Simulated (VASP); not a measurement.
# A VASP study of Ba2Be (AM05): structure first, properties next

Wanted: the relaxed cell of Ba2Be and its properties. The steps: rough relaxation of the start cell, full relaxation (AM05), second relaxation, single point with fields (AM05), bands along the symmetry lines (AM05), total and projected DOS (AM05), band structure (AM05 + SOC), field gradients at the nuclei (AM05) and optical spectrum (AM05). The cell is invented: other elements were put on sites of a known structure type. It may not be a known or stable phase. The atoms of the start are displaced at random from the sites of a P6/mmm cell.

Main program and level: VASP 6.6.1; AM05; plane waves and PAW (Ba_sv, Be), in the first sound run; inputs show where later runs differ.

Most raw output is cut from this account.

### Step 1. Starting point

Before any relaxation, the start is as follows. The structure is monoclinic, space group Cm (No. 8). That holds within 0.01 Å; VASP, at its tighter tolerance, finds 1 operation. Conventional cell: a = 7.972 Å, b = 4.602 Å, c = 4.604 Å, α = 90.00°, β = 90.00°, γ = 90.00°. Ba has 3 Ba at 2.65 to 2.66 Å and 6 Be at 3.49 to 3.54 Å nearest. Nearest to Ba lie 3 Ba at 2.65 to 2.66 Å and 6 Be at 3.50 to 3.54 Å. Nearest to Be lie 12 Ba at 3.49 to 3.54 Å. Farther neighbours are not listed. That group holds within 0.01 Å; judged at 0.001 Å it is P1 (No. 1).

Coordinates:

```xyz
3
Lattice="4.6025 0.0000 0.0000 -2.3012 3.9858 0.0000 0.0000 0.0000 4.6035" Properties=species:S:1:pos:R:3 pbc="T T T"
Ba    0.0047    2.6346    2.3095
Ba    2.3028    1.3092    2.3085
Be   -0.0001   -0.0031   -0.0114
```

### Step 2. Rough relaxation of the start cell

The start is only an estimate, so a cheap relaxation brings it near a minimum before any careful run. AM05 is built from the electron gas and the surface model, and does well on lattice constants.

The input, INCAR:

```
SYSTEM = Ba2Be
PREC = Normal
ENCUT = 400
EDIFF = 1E-05
NELM = 60
ISMEAR = -1
SIGMA = 0.05
LREAL = .FALSE.
ALGO = Fast
GGA = AM
NBANDS = 17
LORBIT = 11
LWAVE = .FALSE.
LCHARG = .FALSE.
IBRION = 2
NSW = 40
ISIF = 3
EDIFFG = -0.04
```

The input, POSCAR:

```
Ba2Be
1.0
    4.6024627800      0.0000000000      0.0000000000
   -2.3012313900      3.9858496800      0.0000000000
    0.0000000000      0.0000000000      4.6035357700
Ba Be
2 1
Direct
    0.3315080000      0.6609930000      0.5016840000
    0.6645670000      0.3284730000      0.5014600000
   -0.0004040000     -0.0007850000     -0.0024730000
```

The input, KPOINTS:

```
Automatic mesh
0
Gamma
4 4 4
0 0 0
```

Potentials, in the order of the species: Ba_sv and Be (PBE family, release 64).

Started as:

```
mpirun -np 1 vasp_std
```

Elapsed: 4.8 min, on 1 MPI rank of AMD EPYC 7R43, shared host; peak memory 0.13 GiB.

The k-mesh is coarse for a metal. Harder data sets than Ba_sv exist (the GW ones), and pressures, volumes and forces can shift noticeably with them. This relaxation is a rough one on cheap settings, only to bring the start near its minimum. The PAW data sets were made with PBE, which is usual practice but a small mismatch for other functionals. After so large a change of volume the plane waves of the start cell no longer fit, so the final stress carries a basis-set error.

The steps of the relaxation:

| step | energy less that of the first step (eV) | largest force (eV/Å) | pressure (GPa) | volume (Å³) |
| --- | --- | --- | --- | --- |
| 1 | 0.0000 | 0.1254 | 21.79 | 84.45 |
| 2 | -3.4392 | 0.0511 | -2.91 | 134.90 |
| 3 | -3.4370 | 0.0566 | -1.71 | 119.65 |
| 4 | -3.4745 | 0.0507 | -2.53 | 127.17 |
| 5 | -3.4740 | 0.0523 | -2.39 | 125.55 |
| 6 | -3.7411 | 0.0230 | -1.69 | 116.46 |
| 7 | -3.9045 | 0.0146 | -0.45 | 107.17 |
| 8 | -3.5025 | 0.0539 | 3.91 | 88.64 |
| 9 | -3.9212 | 0.0152 | -0.12 | 104.74 |
| 10 | -3.9243 | 0.0193 | 0.24 | 102.88 |
| 11 | -3.9244 | 0.0178 | 0.12 | 103.33 |
| 12 | -3.9249 | 0.0140 | 0.02 | 103.82 |

| cell as run | before | after | change |
| --- | --- | --- | --- |
| a (Å) | 4.602 | 5.810 | +26.2 % |
| b (Å) | 4.602 | 5.809 | +26.2 % |
| c (Å) | 4.604 | 3.554 | -22.8 % |
| γ (°) | 120.00 | 120.04 | +0.0 % |
| volume (Å³/atom) | 28.15 | 34.61 | +22.9 % |

Final coordinates:

```xyz
3
Lattice="5.8095 -0.0017 0.0000 -2.9062 5.0292 -0.0003 0.0000 -0.0002 3.5539" Properties=species:S:1:pos:R:3 pbc="T T T"
Ba    0.0037    3.3257    1.7825
Ba    2.9071    1.6506    1.7804
Be    0.0003   -0.0058   -0.0068
```

Numbers from this step:

```
electrons                       : 22
bands                           : 17
irreducible k-points            : 36
symmetry operations             : 1
free energy (TOTEN)             : -5.532 eV
energy at zero smearing         : -5.510 eV
Fermi energy                    : 2.523 eV
pressure                        : 0.01825 GPa
metallic                        : yes
SCF cycles over all ionic steps : 120
```

It ends with a largest force of 0.014 eV/Å and a pressure of 0.02 GPa.

### Step 3. Full relaxation (AM05)

Properties are meant for the cell that this level of theory prefers, so cell and atoms are relaxed first (ISIF = 3) until forces and stress are small; EDIFFG sets the threshold.

The input, INCAR:

```
SYSTEM = Ba2Be
PREC = Accurate
ENCUT = 400
EDIFF = 1E-06
NELM = 100
ISMEAR = -1
SIGMA = 0.05
LREAL = .FALSE.
ALGO = Normal
GGA = AM
NBANDS = 17
LORBIT = 11
LWAVE = .FALSE.
LCHARG = .FALSE.
IBRION = 2
NSW = 60
ISIF = 3
EDIFFG = -0.01
```

The input, POSCAR:

```
Ba2Be
1.0
    5.0283778000     -2.9047582000      0.0000000000
    5.0283778000      2.9047582000      0.0000000000
   -0.0004018300      0.0000000000      3.5539411800
Ba Be
2 1
Direct
    0.3306569580      0.3306569580      0.5015880830
    0.6641765200      0.6641765200      0.5009923060
    0.9993741570      0.9993741570      0.9980906100
```

The input, KPOINTS:

```
Automatic mesh
0
Gamma
5 5 8
0 0 0
```

The cell reached was symmetrised within 0.01 Å before this step, which raises the operations from 1 to 2, which the run then keeps.

Started as:

```
mpirun -np 1 vasp_std
```

Elapsed: 11 min, on 1 MPI rank; peak memory 0.21 GiB.

The run keeps the 2 symmetry operations of its start, so it cannot find a distortion of lower symmetry.

Relaxation path:

```
step  energy less that of the first step (eV)  largest force (eV/Å)  pressure (GPa)  volume (Å³)
   1                                   0.0000                0.0139           -0.71       103.82
   2                                  -0.0078                0.0145           -0.33       101.53
   3                                  -0.0097                0.0150            0.00        99.80
   4                                  -0.0097                0.0150            0.01        99.72
   5                                  -0.0097                0.0150            0.03        99.64
   6                                  -0.0100                0.0138            0.03        99.63
   7                                  -0.0100                0.0130            0.02        99.63
   8                                  -0.0101                0.0126            0.02        99.62
   9                                  -0.0101                0.0125            0.02        99.62
  10                                  -0.0101                0.0126            0.02        99.62
  11                                  -0.0101                0.0113            0.01        99.71
  12                                  -0.0101                0.0079           -0.05        99.97
  13                                  -0.0101                0.0091           -0.04        99.88
  14                                  -0.0101                0.0098           -0.03        99.82
```

| cell as run | before | after | change |
| --- | --- | --- | --- |
| a (Å) | 5.807 | 5.749 | -1.0 % |
| b (Å) | 5.807 | 5.749 | -1.0 % |
| c (Å) | 3.554 | 3.483 | -2.0 % |
| γ (°) | 60.03 | 60.10 | +0.1 % |
| volume (Å³/atom) | 34.61 | 33.27 | -3.9 % |

The relaxed structure:

```cif
data_structure
_symmetry_space_group_name_H-M 'P 1'
_symmetry_Int_Tables_number 1
_cell_length_a 5.7493
_cell_length_b 5.7493
_cell_length_c 3.4835
_cell_angle_alpha 90.004
_cell_angle_beta 90.004
_cell_angle_gamma 60.100
_cell_volume 99.82
loop_
_atom_site_label
_atom_site_type_symbol
_atom_site_fract_x
_atom_site_fract_y
_atom_site_fract_z
_atom_site_occupancy
Ba1 Ba 0.33077 0.33077 0.50113 1
Ba2 Ba 0.66439 0.66439 0.50033 1
Be3 Be 0.99905 0.99905 0.99921 1
```

Numbers from this step:

* irreducible k-points: 63
* symmetry operations: 2
* free energy (TOTEN): -5.594 eV
* energy at zero smearing: -5.576 eV
* Fermi energy: 2.758 eV
* pressure: -0.02557 GPa
* SCF cycles over all ionic steps: 74

It ends with a largest force of 0.010 eV/Å and a pressure of -0.03 GPa.

### Step 4. Second relaxation

The basis stayed that of the start cell while the cell moved. A rerun from the cell reached resets it; the error of the finite cutoff stays. The mesh changes with the cell too.

INCAR is that of step 3.

The input, POSCAR:

```
Ba2Be
1.0
    4.9765517553     -2.8790165754      0.0000659079
    4.9765517553      2.8790165754      0.0000659079
   -0.0003515817      0.0000000000      3.4834757554
Ba Be
2 1
Direct
    0.3307702992      0.3307702992      0.5011338010
    0.6643860565      0.6643860565      0.5003290679
    0.9990512792      0.9990512792      0.9992081302
```

The input, KPOINTS:

```
Automatic mesh
0
Gamma
6 6 8
0 0 0
```

Started as:

```
mpirun -np 1 vasp_std
```

The job ended after 2.5 min (1 MPI rank; peak memory 0.21 GiB).

Little changed from the start: no atom moved by 0.005 Å and no cell edge by 0.1 %.

Numbers from this step:

| Quantity | Value |
| --- | --- |
| irreducible k-points | 89 |
| free energy (TOTEN) | -5.589 eV |
| energy at zero smearing | -5.569 eV |
| pressure | 0.001853 GPa |
| SCF cycles over all ionic steps | 11 |

It ends with a largest force of 0.010 eV/Å and a pressure of 0.00 GPa. The volume moved by under 0.01 %: the run met its threshold at the first step.

### Step 5. Single point with fields (AM05)

A single point on the relaxed cell gives a clean self-consistent state, with density, ELF and potential written out.

INCAR: that of step 4 with these lines changed.

```diff
@@ -13,6 +13,5 @@
 LWAVE = .FALSE.
-LCHARG = .FALSE.
-IBRION = 2
-NSW = 60
-ISIF = 3
-EDIFFG = -0.01
+LCHARG = .TRUE.
+ISIF = 2
+LELF = .TRUE.
+LVHAR = .TRUE.
```

POSCAR is that of step 4.

KPOINTS is that of step 4.

Started as:

```
mpirun -np 1 vasp_std
```

Run time: 2.1 min. Hardware: 1 MPI rank; peak memory 0.21 GiB.

Numbers from this step:

```
SCF cycles : 11
```

Valence electrons inside each PAW sphere by angular momentum. Sphere charges, by row:

```csv
atom,s (e),p (e),d (e),tot (e)
Ba1,2.034,5.524,0.529,8.087
Ba2,2.034,5.524,0.529,8.087
Be3,0.377,0.31,0,0.687
```

ELF in the ab plane of the cell as run, not the conventional one, at fractional z = 0.500, with atoms of Ba within 0.2 Å of it. It is the smooth field of the valence electrons, not physical close to the nuclei.

Ten even steps from '0' (0.05) to '9' (0.87), each cell a mean:
```
5543100111001245
4443101578620134
4443102799984112
2222102899998401
0000001798689820
0001000499769960
0245530169989981
0489985116999971
0599999611478751
0499879950012210
0279857983000000
0038988995001111
2114899995102333
4311379984002444
5431024542002445
5542000000002445
```
Columns run along a (5.7 Å), rows up along b (5.7 Å). Atoms in or near the plane, at fractional coordinates: Ba at (0.33, 0.33), Ba at (0.66, 0.66).

Electrostatic potential energy in the ab plane of the cell as run, not the conventional one, at fractional z = 0.500, with atoms of Ba within 0.2 Å of it. With pseudopotentials it is smooth inside the atoms' cores, unlike the true potential.

Ten even steps from '_' (-29 eV) to '@' (4 eV), each cell a mean:
```
@@@@@@@@@@%%%%########%%@@@@@@@@
@@@@@@@@@@%%##**++++**##%%@@@@@@
@@@@@@@@@@%%##++==--==++**%%@@@@
@@@@@@@@@@%%##++--....::==**%%@@
@@@@@@@@@@%%##++--______::++##%%
%%%%%%%%%%%%%%**==..____..==**##
####******######**==..__..--++##
##**++====++**####**==----==++##
##**==--..::==++####**++++++**##
##**==::____..==**##%%########%%
%%##++--______::++##%%%%%%%%%%%%
@@%%##==::____..==**%%@@@@@@@@@@
@@@@%%**==--::--==**%%@@@@@@@@@@
@@@@@@%%##++====++**%%@@@@@@@@@@
@@@@@@@@%%##******##%%@@@@@@@@@@
@@@@@@@@@@%%########%%@@@@@@@@@@
```
Columns run along a (5.7 Å; values clipped at the 3rd and 97th percentile), rows up along b (5.7 Å). Atoms in or near the plane, at fractional coordinates: Ba at (0.33, 0.33), Ba at (0.66, 0.66).

Valence density in the ab plane of the cell as run, not the conventional one, at fractional z = 0.500, with atoms of Ba within 0.2 Å of it. It is the smooth field of the valence electrons, not physical close to the nuclei.

Ten even steps from '_' (0.1 e/Å³) to '@' (1.3 e/Å³), each cell a mean:
```
________________________________
______________..----::..________
____________..--##%%##==..______
____________..==%%@@@@@@++..____
______________--%%%%==##@@==..__
______________..**@@++==@@##::__
____..::....____::##@@%%@@%%--__
__..==****==::____::**%%%%##--__
__::**@@@@@@##--____..--==--..__
__..**@@##**@@##::______....____
____--%%##::**@@==..____________
____..++@@####@@**..____________
______..++%%@@@@**::____________
________..--****==..____________
____________..::..______________
________________________________
```
Columns run along a (5.7 Å), rows up along b (5.7 Å). Atoms in or near the plane, at fractional coordinates: Ba at (0.33, 0.33), Ba at (0.66, 0.66).

In this run the pressure is 0.00 GPa, small enough to go on.

### Step 6. Bands along the symmetry lines (AM05)

Levels along the symmetry lines show where the bands peak and cross; KPOINTS_OPT computes them in the converged potential.

The input, INCAR:

```
SYSTEM = Ba2Be
PREC = Accurate
ENCUT = 400
EDIFF = 1E-06
NELM = 100
ISMEAR = -1
SIGMA = 0.05
LREAL = .FALSE.
ALGO = Normal
GGA = AM
NBANDS = 24
LORBIT = 11
LWAVE = .FALSE.
LCHARG = .FALSE.
```

POSCAR is that of step 5.

KPOINTS is that of step 5.

The input, KPOINTS_OPT:

```
Line mode
16
Line-mode
Reciprocal
  0.00000000   0.00000000   0.00000000 GAMMA
  0.00000000   0.50000000   0.00000000 Y

  0.00000000   0.50000000   0.00000000 Y
 -0.33367029   0.33367029   0.00000000 H

 -0.33367029   0.33367029   0.00000000 H
 -0.50000000   0.00000000   0.00000000 C

 -0.50000000   0.00000000   0.00000000 C
 -0.50000000   0.00000000  -0.50000000 E

 -0.50000000   0.00000000  -0.50000000 E
 -0.66632971  -0.33367029  -0.50000000 M1

 -0.66632971  -0.33367029  -0.50000000 M1
 -0.50000000  -0.50000000  -0.50000000 A

 -0.50000000  -0.50000000  -0.50000000 A
 -0.50000000  -0.50000000   0.00000000 X

 -0.50000000  -0.50000000   0.00000000 X
 -0.66632971  -0.33367029   0.00000000 H1

 -0.33367029   0.33367029  -0.50000000 M
  0.00000000   0.50000000  -0.50000000 D

  0.00000000   0.50000000  -0.50000000 D
  0.00000000   0.00000000  -0.50000000 Z

  0.00000000   0.50000000   0.00000000 Y
  0.00000000   0.50000000  -0.50000000 D
```

Started as:

```
mpirun -np 1 vasp_std
```

Wall time 7.2 min (1 MPI rank); peak memory 0.29 GiB.

Within 0.02 Å the cell has space group Amm2; at a tight tolerance a small distortion makes it Cm.

Numbers from this step:

| Property | Result |
| --- | --- |
| bands | 24 |
| pressure | -0.005264 GPa |

The electronic bands at the labelled points (eV, zero at the Fermi level; # counts the bands kept):

```
          point     #1     #2     #3     #4    #5    #6    #7
              Γ  -3.88  -0.36  -0.15  -0.13  1.38  2.87  2.89
0.47 of the way  -3.46  -1.08  -0.14   0.01  0.94  2.45  2.61
              Y  -3.04  -1.29  -0.17   0.14  0.78  1.25  2.45
0.53 of the way  -3.12  -1.11  -0.30   0.57  0.91  1.27  2.05
              H  -3.17  -0.68  -0.68   1.24  1.25  1.46  1.46
0.47 of the way  -3.12  -1.11  -0.30   0.57  0.91  1.27  2.05
              C  -3.04  -1.29  -0.17   0.14  0.78  1.25  2.45
0.47 of the way  -2.67  -0.36  -0.30   0.37  0.92  2.07  2.16
              E  -2.13  -1.48  -0.58   0.43  1.59  2.13  2.30
0.47 of the way  -2.34  -1.07  -0.71   0.17  1.93  2.23  2.28
             M1  -2.50  -0.86  -0.38  -0.37  1.93  2.32  2.33
0.53 of the way  -2.34  -1.08  -0.71   0.17  1.94  2.23  2.29
              A  -2.13  -1.49  -0.58   0.43  1.60  2.13  2.32
0.47 of the way  -2.58  -0.50  -0.19   0.21  0.95  2.06  2.35
              X  -3.04  -1.29  -0.16   0.15  0.78  1.26  2.44
0.53 of the way  -3.11  -1.10  -0.29   0.57  0.92  1.27  2.05
             H1  -3.17  -0.68  -0.68   1.24  1.25  1.46  1.46
      jump to M  -2.50  -0.86  -0.38  -0.37  1.93  2.32  2.33
0.47 of the way  -2.38  -0.98  -0.74   0.10  2.00  2.22  2.25
              D  -2.13  -1.48  -0.58   0.43  1.59  2.13  2.30
0.47 of the way  -1.72  -1.22  -0.59  -0.21  1.16  1.89  1.94
              Z  -1.12  -0.81  -0.64  -0.63  0.63  0.63  2.53
      jump to Y  -3.04  -1.29  -0.17   0.14  0.78  1.25  2.45
0.47 of the way  -2.67  -0.36  -0.30   0.37  0.92  2.07  2.16
              D  -2.13  -1.48  -0.58   0.43  1.59  2.13  2.30
```

Of the projections kept (Ba, Be), the largest for each band there; the rest of the weight can lie on other orbitals:

```csv
point,#1,#2,#3,#4,#5,#6,#7
Γ,Be 0.65,Ba 0.98,Ba 0.67,Ba 0.66,Ba 1.00,Ba 1.00,Ba 1.00
Y,Be 0.65,Ba 0.78,Ba 0.78,Ba 0.99,Ba 0.96,Ba 0.95,Ba 0.80
H,Be 0.60,Ba 0.82,Ba 0.82,Ba 0.96,Ba 0.95,Ba 0.84,Ba 0.85
C,Be 0.65,Ba 0.78,Ba 0.78,Ba 0.99,Ba 0.96,Ba 0.95,Ba 0.80
E,Ba 0.54,Ba 0.90,Ba 0.61,Ba 0.77,Ba 1.00,Ba 1.00,Ba 0.89
M1,Ba 0.63,Ba 0.69,Ba 0.83,Ba 0.83,Be 0.53,Ba 1.00,Ba 1.00
```

There is no gap at this level.

### Step 7. Total and projected DOS (AM05)

A density of states needs more k-points than a total energy; ISMEAR = -5 takes tetrahedra, and LORBIT projects the states on the PAW spheres. The mesh is finer than in the run before.

INCAR: that of step 6 with these lines changed.

```diff
@@ -5,3 +5,3 @@
 NELM = 100
-ISMEAR = -1
+ISMEAR = -5
 SIGMA = 0.05
@@ -14 +14,2 @@
 LCHARG = .FALSE.
+NEDOS = 2001
```

POSCAR is that of step 6.

The input, KPOINTS:

```
Automatic mesh
0
Gamma
8 8 11
0 0 0
```

Started as:

```
mpirun -np 1 vasp_std
```

It took 5.9 min on 1 MPI rank; peak memory 0.36 GiB.

With tetrahedra the forces and stress of a metal are not exact derivatives of the energy.

This step gave:

- irreducible k-points: 201
- free energy (TOTEN): -5.566 eV
- Fermi energy: 2.730 eV
- pressure: -0.01118 GPa
- DOS at the Fermi level: 6.808 states/eV/cell

The density of states has structure finer than the step of the table below, so its rows give means over 1 eV, whole bins alone (the curve runs from -12.0 to 4.09 eV). Peaks (eV: height): total -0.6: 4.75, -0.1: 8.31, 1.1: 4.77, 3.6: 4.82; Ba d -0.1: 1.82, 1.1: 1.95, 3.0: 1.70, 3.6: 2.15; Be p -0.6: 0.374, -0.1: 0.739, 3.0: 0.258, 3.5: 0.259; Be s -3.1: 0.536, -2.4: 0.286, 2.6: 0.160.

States under -12.0 eV and over 4.1 eV are left out. Table of density of states by energy, zero at the Fermi level; means over each step; values in states/eV/cell:

| energy (eV) | total | Ba d | Be p | Be s |
| --- | --- | --- | --- | --- |
| -5 | 0 | 0 | 0 | 0 |
| -4 | 0.0501 | 1.4e-4 | 1.0e-4 | 0.00847 |
| -3 | 1.15 | 0.0656 | 0.00735 | 0.218 |
| -2 | 0.792 | 0.102 | 0.00972 | 0.128 |
| -1 | 2.05 | 0.435 | 0.134 | 0.0114 |
| 0 | 3.24 | 0.782 | 0.235 | 0.0262 |
| 1 | 3.01 | 1.21 | 0.0708 | 0.0155 |
| 2 | 2.67 | 1.19 | 0.0662 | 0.0290 |
| 3 | 3.39 | 1.41 | 0.166 | 0.0945 |

The finer mesh and the other smearing move the Fermi level by -0.03 eV from the 6×6×8 run, a small shift, which tests the Fermi level alone.

(Continued in part 2 of 2.)

[Lines on the potential files, build, host, timing and source positions are cut from VASP's logs without a mark.]

[Logs are printed without paths, hosts, clocks, repeated set-up lines and the standing remarks that a program may print on its own settings, such as how far it seeks lower states.]

[Hosts, paths, dates, database ids (printed as entryN), source tags and the programs' standing remarks are cut or masked in the printed files.]

[A measured line is paired with the nearest computed mode of its activity, which favours agreement.]

[In band tables of VASP the shares of atoms and orbitals are scaled to a sum of 1 inside the atoms' spheres.]
